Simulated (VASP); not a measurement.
Ca (fcc): the bulk modulus from VASP (plane waves, PAW) at several levels of theory. Static lattice, third-order Birch-Murnaghan fit over five volumes.

| level | bulk modulus (GPa) |
|---|---|
| LDA | 18.0 |
| PBE | 17.6 |
| RPBE | 16.1 |
| AM05 | 17.5 |
| PBE-D3(BJ) | 17.9 |
| optB88-vdW | 17.0 |
| rev-vdW-DF2 | 17.2 |

The cell of the LDA run:

```cif
data_Ca4
_chemical_formula_sum 'Ca4'
_space_group_name_H-M_alt 'Fm-3m'
_space_group_IT_number 225
_space_group_name_Hall '-F 4 2 3'
_cell_length_a 5.33365
_cell_length_b 5.33365
_cell_length_c 5.33365
_cell_angle_alpha 90.000
_cell_angle_beta 90.000
_cell_angle_gamma 90.000
loop_
_atom_site_label
_atom_site_type_symbol
_atom_site_symmetry_multiplicity
_atom_site_Wyckoff_symbol
_atom_site_fract_x
_atom_site_fract_y
_atom_site_fract_z
_atom_site_occupancy
Ca1 Ca 4 a 0.00000 0.00000 0.00000 1
```
(The calculation used a cell of 1 atom; values per cell refer to that cell.)

Only levels that ran to the end are used. Left out are those held back, those with too coarse a band path, GW runs whose mesh misses a band edge, hybrids' fits of cells that aren't cubic and levels without matching references; a question may draw on a part of the rest.

The compound is Ca in the fcc structure.
